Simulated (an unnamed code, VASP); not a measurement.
Two plane-wave programs on Be3NF3

```
CELL_PARAMETERS angstrom
3.67630 0.00000 0.00000
0.00000 3.67630 0.00000
0.00000 0.00000 3.67630
ATOMIC_POSITIONS crystal
Be 0.00000 0.50000 0.50000
Be 0.50000 0.00000 0.50000
Be 0.50000 0.50000 0.00000
N 0.50000 0.50000 0.50000
F 0.50000 0.00000 0.00000
F 0.00000 0.50000 0.00000
F 0.00000 0.00000 0.50000
```

The cell comes from a database or a generator and needn't be the stable form of this composition.

Alike in both runs: functional PBE; k mesh 6 × 6 × 6; occupations gaussian, width 0.1 eV; no spin polarisation.

The unnamed code relaxed the structure, and its values are those at the end. VASP's run is a single point on that final structure, the one shown.

```csv
,VASP,unnamed code
version,VASP 6.6.1,unnamed code
potentials or method,"VASP PAW PBE potentials, release 64 (Be, N, F)","scalar-relativistic, plane waves, PAW"
plane-wave cutoff (eV),520,420
valence electrons in the cell,32,32
```

VASP gave:

```
gap on the k mesh at the Fermi level (eV) : 6.54
least direct gap on the mesh (eV)         : 6.54
pressure (GPa)                            : 0.2
```

Q: Which values does the unnamed code return?

A: gap on the k mesh at the Fermi level (eV): 6.55; least direct gap on the mesh (eV): 6.55; pressure (GPa): 0.4.

With one functional, cell and mesh, what is left measures potentials, basis and numerics.

A k mesh can miss the band edges.
